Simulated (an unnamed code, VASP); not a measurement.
## SbAsN2 (alpha-NaFeO2 type (invented)) in two plane-wave programs

Wanted: the spread between two codes on one cell, functional and k mesh. The cell is generated by rule, not measured, and may not be a known phase. The two relaxations start from unlike cells of this crystal (the structure described is the unnamed code's start), so only their ends are compared.

Program: the unnamed code. Level of theory: plane waves, with VASP 6.6.1 beside it; PBEsol. Results are calculated unless marked as measured.

**1. The structure**

It takes space group R-3m (No. 166, trigonal). Conventional cell: a = 3.196 Å, b = 3.196 Å, c = 15.658 Å, α = 90.00°, β = 90.00°, γ = 120.00°. Nearest to As lie 6 N at 2.26 Å. Sb has 6 N at 2.26 Å nearest. N has 3 As at 2.26 Å and 3 Sb at 2.26 Å nearest. Farther neighbours and most contacts between anions are not listed.

Coordinates:

```
As Sb N
1.0
     1.59806    0.92264    5.21925
    -1.59806    0.92264    5.21925
     0.00000   -1.84528    5.21925
As Sb N
1 1 2
Direct
  0.00000 0.00000 0.00000
  0.50000 0.50000 0.50000
  0.25000 0.25000 0.25000
  0.75000 0.75000 0.75000
```

**2. The unnamed code: relaxation of cell and atoms, PBEsol**

The unnamed code runs on its default PAW (the set named soft_2) files.

The relaxed volume is the usual yardstick between codes: in a stiff, nearly cubic crystal its relative difference is about their pressure difference at one cell divided by the bulk modulus.

Input file input.yaml:

```yaml
crystal:
  lattice:
    - [1.598061, 0.922641, 5.219246]
    - [-1.598061, 0.922641, 5.219246]
    - [0.0, -1.845282, 5.219246]
  atoms:
    - { symbol: As, position: [1.0, 0.0, 0.0] }
    - { symbol: Sb, position: [0.5, 0.5, 0.5] }
    - { symbol: "N", position: [0.25, 0.25, 0.25] }
    - { symbol: "N", position: [0.75, 0.75, 0.75] }
kpoints:
  mp_grid: { grid: [9, 9, 9] }
hamiltonian:
  xc: pbesol
scf:
  occupations: { method: gaussian, width: 0.1 }
output:
  forces: true
  stress: true
  eigenvalues: true
relax:
  adjacent_minimum: "off"
  f_tol: 0.05
  max_steps: 80
  cell: { stress_tol: 0.5 }
```

Command:

```console
> dft run input.yaml --threads 2 --pin off --max-ram 5120MiB --backend cpu --events-out ev --progress --plain --runs-dir out
```

Numbers of over 12 decimals in the logs are rounded to 6 here.

What it wrote:

```text
The last accepted step is kept in <dir> (removed where the run ends without a failure and the disk answers)
basis.fft_grid_basis auto: the FFT boxes are laid along the combinations [[1, 0, -1], [0, 1, -1], [0, 0, 1]] of the cell's own vectors, 3.196, 3.196 and 5.536 Å long. The dense box has 24×24×40 points. Along the cell's own vectors, as sized, it would have 40×40×40, 2.78 times as many. Of the 12 symmetry operations that the crystal satisfies within crystal.symmetry.tolerance (time reversal apart; of a slab, those that [...]
Engine: dft, x86_64-unknown-linux-gnu
Pseudopotentials: kind: paw
Pseudopotential: As, paw, valence charge 15, recommended cutoff 420 eV (normal), As.paw
Pseudopotential: Sb, paw, valence charge 15, recommended cutoff 420 eV (normal), Sb.paw
Pseudopotential: N, paw, valence charge 5, recommended cutoff 420 eV (normal), N.paw
Functional definition: PBEsol
  exchange = pbesol_x
  correlation = pbesol_c
Crystal: 4 atoms, lattice volume = 46.173 Å³
Basis set: ecut = 420 eV, 923 PW (Γ), FFT grids on a1−a3, a2−a3, a3, exchange–correlation on 48×48×80 points (8 copies of the dense FFT grid, shifted against one another)
Bands: 24, of which v1, the nominal top of the filled ones, is band 20 counted from 1 (19 counted from 0)
Symmetry: 12 space group operations
Space group: R-3m (ITA 166), of the structure as read, at distance tolerance 3.6e-5 Å
k-points: 85 of 729
Non-local potential: As, projectors of the file, l = 0: 2, l = 1: 2, l = 2: 3, l = 3: 1
Non-local potential: Sb, projectors of the file, l = 0: 2, l = 1: 2, l = 2: 2, l = 3: 2
Non-local potential: N, projectors of the file, l = 0: 2, l = 1: 2, l = 2: 1
PAW form: soft (Blöchl's): semilocal exchange-correlation on the pseudo side does not see the compensation charge
PAW frozen core: As, regenerated for the run's functional, and the local potential with it (the file was generated under x = pbe(κ = 0.804, μ = 0.219515), c = pbe(β = 0.066725))
PAW frozen core: Sb, regenerated for the run's functional, and the local potential with it (the file was generated under x = pbe(κ = 0.804, μ = 0.219515), c = pbe(β = 0.066725))
PAW frozen core: N, regenerated for the run's functional, and the local potential with it (the file was generated under x = pbe(κ = 0.804, μ = 0.219515), c = pbe(β = 0.066725))
PAW one-centre angular grid: As, 590 points (default); XC on 64 Gauss nodes
PAW one-centre angular grid: Sb, 590 points (default); XC on 64 Gauss nodes
PAW one-centre angular grid: N, 110 points (default); XC on 64 Gauss nodes
Initial density: superposition of atomic densities (neutral atoms: chi_scale 0, normalization atom), corrected by the library's trained network
Initial wavefunctions: pseudopotential atomic-orbital guess
Functional: x = pbesol(κ = 0.804, μ = 0.123457), c = pbesol(β = 0.046)
SCF iter   1: F=—  HF=-11974.099026 eV  |F-HF|=—  |Δ(HF+E_count)|=         —  Δρ=1.48e-2  dr2=1.21e-1  ethr=1.77e-3  ⟨swp⟩=5.0  Hψ=8660  notcnv=0
preconditioner: auto → none  [insulator: Δε(μ)=0.140 eV  Ē_g=11.053 eV  σ=0.100 eV  W_gap=0.56  n_scr=16 (ndim 8)  ℏωp=24.4 eV  f_vac=0.000  D(μ)=0.37/eV (n_scr^D=2)  ε∞_Penn≈5.9]
SCF iter   2: F=—  HF=-11974.071750 eV  |F-HF|=—  |Δ(HF+E_count)|=   2.73e-2  Δρ=4.33e-3  dr2=1.01e-2  ethr=3.03e-4  ⟨swp⟩=2.0  Hψ=3066  notcnv=0
SCF iter   3: F=—  HF=-11974.069699 eV  |F-HF|=—  |Δ(HF+E_count)|=   2.05e-3  Δρ=8.50e-4  dr2=5.23e-4  ethr=2.53e-5  ⟨swp⟩=2.0  Hψ=2641  notcnv=0
SCF iter   4: F=—  HF=-11974.069603 eV  |F-HF|=—  |Δ(HF+E_count)|=   9.58e-5  Δρ=3.47e-4  dr2=2.83e-5  ethr=1.31e-6  ⟨swp⟩=2.0  Hψ=2622  notcnv=0
SCF iter   5: F=—  HF=-11974.069603 eV  |F-HF|=—  |Δ(HF+E_count)|=   3.73e-7  Δρ=5.03e-5  dr2=5.40e-7  ethr=7.07e-8  ⟨swp⟩=2.3  Hψ=3012  notcnv=0
SCF iter   6: F=-11974.069603 eV  HF=-11974.069603 eV  |F-HF|=1.25e-8  |Δ(HF+E_count)|=   4.26e-8  Δρ=1.38e-5  dr2=3.20e-8  ethr=2.50e-10  ⟨swp⟩=6.0  Hψ=9494  notcnv=0
SCF 1 converged in 6 iterations: F = -11974.069603 eV  dr2 = 3.20e-8
  greatest PAW one-centre occupation: 1.000 electrons in one spin orbital (limit 2), on the As atom at site 0 (counted from 0), in its partial waves of l = 2
relax step   1: F+E_penalty+E_count = -11974.06960326 eV  Δ(F+E_penalty+E_count) = +0.000e0 eV  max|allowed force component| = 1.027e0 eV/Å  Δτ_max = 0.0000 Å  P = +32.327 GPa  Ω = 46.173 Å³  (6 SCF iters, dr2 threshold 1.00e-7 eV, accepted)
[...]
relax step   5: F+E_penalty+E_count = -11974.77957601 eV  Δ(F+E_penalty+E_count) = -3.105e-2 eV  max|allowed force component| = 6.918e-3 eV/Å  Δτ_max = 0.0000 Å  P = +0.464 GPa  Ω = 53.013 Å³  stress off target by 5.22e-1 GPa  SCF on the basis re-selected at this cell (its energy is not comparable with the rows above)  (6 SCF iters)
[...]
relax step   6: F+E_penalty+E_count = -11974.77955072 eV  Δ(F+E_penalty+E_count) = +2.529e-5 eV  max|allowed force component| = 3.603e-3 eV/Å  Δτ_max = 0.0001 Å  P = +0.128 GPa  Ω = 53.125 Å³  energy of the carried Pulay correction = -2.558e-4 eV  (6 SCF iters, dr2 threshold 4.00e-7 eV, accepted)
[...]
relax step   7: F+E_penalty+E_count = -11974.77983140 eV  Δ(F+E_penalty+E_count) = -2.807e-4 eV  max|allowed force component| = 3.672e-3 eV/Å  Δτ_max = 0.0000 Å  P = +0.131 GPa  Ω = 53.125 Å³  stress off target by 1.83e-1 GPa  SCF on the basis re-selected at this cell (its energy is not comparable with the rows above)  (7 SCF iters)
basis re-selected at this cell: Δ(F+E_penalty+E_count) = -2.807e-4 eV, ΔP = +0.003 GPa vs the last step (what re-selecting the basis moved, of the pressure what is left beyond the Pulay correction that the steps carried, after the strain that the cell walked since its last selection, with what the two solves' SCF thresholds leave and, on support functions, any second-order correction that the steps lacked; it is no m [...]
SCF converged after 7 iterations
Free energy (F): -11974.779831 eV
Harris-Foulkes:  -11974.779831 eV  (|F-HF|=0.00e0)
Internal energy: -11974.778209 eV  (E = F + TS)
E sigma→0 (E₀):  -11974.779020 eV
Entropy (-TS):   -0.001622 eV (-0.406 meV/atom)
Fermi energy:    13.544198 eV
--- Per-component energies (eV) ---
  E_band       = -271.121969
  E_kinetic    = 561.999502
  E_local      = -2959.310951  (includes V_loc(G=0)·N_el)
  E_nonlocal   = -212.068682
  E_hartree    = 1479.925407
  E_xc         = -335.593978
  E_vxc        = -328.110075  (∫ρ·V_xc dr)
  E_paw        = -6532.351581  (= ΣΔE_a)
  E_vpaw       = -293.482755  (= ΣTr[D̂ρ^β])
  E_aug_tail   = 0.000178  (compensation charges beyond the density's cutoff)
  E_ewald      = -3978.732586
  E_core_change = 1.354483  (= ΣΔE_core)
  E_smearing   = -0.001622  (= −TS)
  E_closure    = -0.000000  (closes the sum)
  Σ components = -11974.779831   (vs F -11974.779831, Δ=0.00e0)
--- Forces (eV/Å), atoms counted from 1 ---
  atom   1  As     0.00000000    -0.00000000    -0.00000000
  atom   2  Sb    -0.00000000     0.00000000     0.00000000
  atom   3  N     -0.00000000     0.00000000    -0.00367222
  atom   4  N      0.00000000    -0.00000000     0.00367222
  max |Σ_I F_I| component: 9.25e-18 eV/Å
--- Stress (GPa, compression-positive) ---
        0.104325       0.000000       0.000000
        0.000000       0.104325      -0.000000
        0.000000      -0.000000       0.183319
  P = ⅓ Tr σ = 0.1307 GPa (1.307 kbar)
--- Band table (eV; the first three rows and the last of 85) ---
  k-point 0: bands = [... 16 lower, 10.5932, 10.9273, 10.9273, 12.5427, 14.6885, 15.1605, 15.1605, 19.2799]
  k-point 1: bands = [... 16 lower, 10.5099, 10.7120, 11.3330, 12.9371, 13.8728, 15.5755, 16.8318, 17.9945]
  k-point 2: bands = [... 16 lower, 10.1834, 10.2817, 11.7113, 12.5223, 15.2072, 15.5970, 16.4257, 17.8702]
  k-point 84: bands = [... 16 lower, 10.1626, 11.1009, 12.4942, 13.0540, 14.8631, 15.1618, 16.0217, 17.5458]
--- Relaxed structure (5 steps of the walk, 5 accepted, 2 SCFs on fresh bases) ---
  F+E_penalty+E_count = -11974.77983140 eV   max|allowed force component| = 3.672e-3 eV/Å   (the final SCF, on the basis selected at the relaxed cell)
  cell:  # Å, volume = 53.1245 Å³
    - [1.672613, 0.965684, 5.481681]
    - [-1.672613, 0.965684, 5.481681]
    - [0, -1.931367, 5.481681]
  atoms:
    - { symbol: As, position: [1.0, 0.0, 0.0] }
    - { symbol: Sb, position: [0.500000, 0.500000, 0.5] }
    - { symbol: N, position: [0.255848, 0.255848, 0.255848] }
    - { symbol: N, position: [0.744152, 0.744152, 0.744152] }
```

Wall time 11 s (2 threads of AMD EPYC 9R45 (Zen 5), shared host); peak memory 0.49 GiB.

In the SCF lines HF is the Harris–Foulkes energy and dr2 the Hartree energy of the density residual, in eV; the loop may stop once dr2 is under the threshold and the program's other checks hold. Hψ counts applications of the Hamiltonian.

[end of part 1 of 2]

[Lines on the potential files, build, host, timing and source positions are cut from VASP's logs without a mark.]

[Logs are printed without paths, hosts, clocks, repeated set-up lines and the standing remarks that a program may print on its own settings, such as how far it seeks lower states.]

[Hosts, paths, dates, database ids (printed as entryN), source tags and the programs' standing remarks are cut or masked in the printed files.]

[VASP runs that did not converge can be left out without a line of their own.]
